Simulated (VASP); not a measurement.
All values below come from PBEsol GGA, VASP's PBE PAW potentials (set 64) (plane waves; VASP).

Input for VASP

### KPOINTS
```
Automatic
0
G
 6 6 6
0 0 0
```

**POSCAR**
```
GeF4
1
   -2.7205958784     2.7205958784     2.7205958784
    2.7205958784    -2.7205958784     2.7205958784
    2.7205958784     2.7205958784    -2.7205958784
Ge F
1 4
Direct
  0.0000000000   0.0000000000   0.0000000000
  0.0000000000   0.6385167846   0.0000000000
  0.3614832154   0.3614832154   0.3614832154
  0.6385167846   0.0000000000   0.0000000000
  0.0000000000   0.0000000000   0.6385167846
```

### INCAR
```
! general
SYSTEM   = GeF4
PREC     = Accurate
ENCUT    = 520
LREAL    = F
LASPH    = T

! electronic loop
EDIFF    = 1E-8
NELM     = 100
ALGO     = Normal
LMAXMIX  = 4

! smearing
ISMEAR   = 0
SIGMA    = 0.01

! functional
GGA      = PS

! ions
IBRION   = 8
NSW      = 1

! output
LWAVE    = F
LCHARG   = F

! other
LEPSILON = T
```

POTCAR, in this order: Ge_d F (PBE.64 set). Program: vasp_std.

The run wrote:

OUTCAR:
```


 HEAD OF MICROSCOPIC STATIC DIELECTRIC TENSOR (INDEPENDENT PARTICLE, excluding Hartree and local field effects)
 ------------------------------------------------------
           2.076801     0.000000     0.000000
           0.000000     2.076801    -0.000000
           0.000000     0.000000     2.076801
 ------------------------------------------------------

 MACROSCOPIC STATIC DIELECTRIC TENSOR (including local field effects in DFT)
 ------------------------------------------------------
           1.901774     0.000000    -0.000000
           0.000000     1.901774    -0.000000
           0.000000    -0.000000     1.901774
 ------------------------------------------------------

 PIEZOELECTRIC TENSOR (including local field effects)  for field in x, y, z        (e  Angst)
          XX          YY          ZZ          XY          YZ          ZX
  --------------------------------------------------------------------------------
  x    -0.00000     0.00000     0.00000     0.00000    -0.61879    -0.00000
  y     0.00000     0.00000     0.00000     0.00000     0.00000    -0.61879
  z     0.00000     0.00000     0.00000    -0.61879     0.00000     0.00000

 PIEZOELECTRIC TENSOR (including local field effects)  for field in x, y, z        (C/m^2)
          XX          YY          ZZ          XY          YZ          ZX
  --------------------------------------------------------------------------------
  x    -0.00000     0.00000     0.00000     0.00000    -0.12308    -0.00000
  y     0.00000     0.00000     0.00000     0.00000     0.00000    -0.12308
  z     0.00000     0.00000     0.00000    -0.12308     0.00000     0.00000

 BORN EFFECTIVE CHARGES (including local field effects) (in |e|, cummulative output)
 ---------------------------------------------------------------------------------
 ion    1
    1     3.01984     0.00000     0.00000
    2    -0.00000     3.01984    -0.00000
    3     0.00000    -0.00000     3.01984
 ion    2
    1    -0.75496     0.19662    -0.19662
    2     0.19662    -0.75496     0.19662
    3    -0.19662     0.19662    -0.75496
 ion    3
    1    -0.75496    -0.19662    -0.19662
    2    -0.19662    -0.75496    -0.19662
    3    -0.19662    -0.19662    -0.75496
 ion    4
    1    -0.75496     0.19662     0.19662
    2     0.19662    -0.75496    -0.19662
    3     0.19662    -0.19662    -0.75496
 ion    5
    1    -0.75496    -0.19662     0.19662
    2    -0.19662    -0.75496     0.19662
    3     0.19662     0.19662    -0.75496

   1 f  =   21.946260 THz   137.892415 2PiTHz  732.048420 cm-1    90.762396 meV

   2 f  =   21.946260 THz   137.892415 2PiTHz  732.048420 cm-1    90.762396 meV

   3 f  =   21.946260 THz   137.892415 2PiTHz  732.048420 cm-1    90.762396 meV

   4 f  =   20.431313 THz   128.373723 2PiTHz  681.515227 cm-1    84.497081 meV

   5 f  =    6.952276 THz    43.682436 2PiTHz  231.902954 cm-1    28.752289 meV

   6 f  =    6.952276 THz    43.682436 2PiTHz  231.902954 cm-1    28.752289 meV

   7 f  =    6.952276 THz    43.682436 2PiTHz  231.902954 cm-1    28.752289 meV

   8 f  =    5.405710 THz    33.965081 2PiTHz  180.315092 cm-1    22.356212 meV

   9 f  =    5.405710 THz    33.965081 2PiTHz  180.315092 cm-1    22.356212 meV

  10 f  =    3.557688 THz    22.353613 2PiTHz  118.671700 cm-1    14.713409 meV

  11 f  =    3.557688 THz    22.353613 2PiTHz  118.671700 cm-1    14.713409 meV

  12 f  =    3.557688 THz    22.353613 2PiTHz  118.671700 cm-1    14.713409 meV

  13 f/i=    0.013751 THz     0.086400 2PiTHz    0.458682 cm-1     0.056869 meV

  14 f/i=    0.013751 THz     0.086400 2PiTHz    0.458682 cm-1     0.056869 meV

  15 f/i=    0.013751 THz     0.086400 2PiTHz    0.458682 cm-1     0.056869 meV

 MACROSCOPIC STATIC DIELECTRIC TENSOR IONIC CONTRIBUTION
 ------------------------------------------------------
           1.095285     0.000000     0.000000
           0.000000     1.095285    -0.000000
           0.000000    -0.000000     1.095285
 ------------------------------------------------------

 ELASTIC MODULI CONTR FROM IONIC RELAXATION (kBar)
 Direction    XX          YY          ZZ          XY          YZ          ZX
 --------------------------------------------------------------------------------
 XX        -993.6674   -715.3846   -715.3846     -0.0000      0.0000      0.0000
 YY        -715.3846   -993.6674   -715.3846      0.0000     -0.0000      0.0000
 ZZ        -715.3846   -715.3846   -993.6674      0.0000      0.0000      0.0000
 XY           0.0000      0.0000      0.0000   -578.2656      0.0000     -0.0000
 YZ           0.0000      0.0000      0.0000      0.0000   -578.2656     -0.0000
 ZX           0.0000      0.0000      0.0000      0.0000     -0.0000   -578.2656
 --------------------------------------------------------------------------------

 PIEZOELECTRIC TENSOR IONIC CONTR  for field in x, y, z        (C/m^2)
          XX          YY          ZZ          XY          YZ          ZX
  --------------------------------------------------------------------------------
  x    -0.00000    -0.00000    -0.00000    -0.00000     0.26017     0.00000
  y    -0.00000    -0.00000    -0.00000    -0.00000    -0.00000     0.26017
  z     0.00000     0.00000     0.00000     0.26017    -0.00000     0.00000
```
(Selected blocks of OUTCAR.)

The structure comes from a computed database's GeF4 entry (I-43m); how it stands against other phases isn't given here. It was relaxed first, which changed the volume by +7 %.
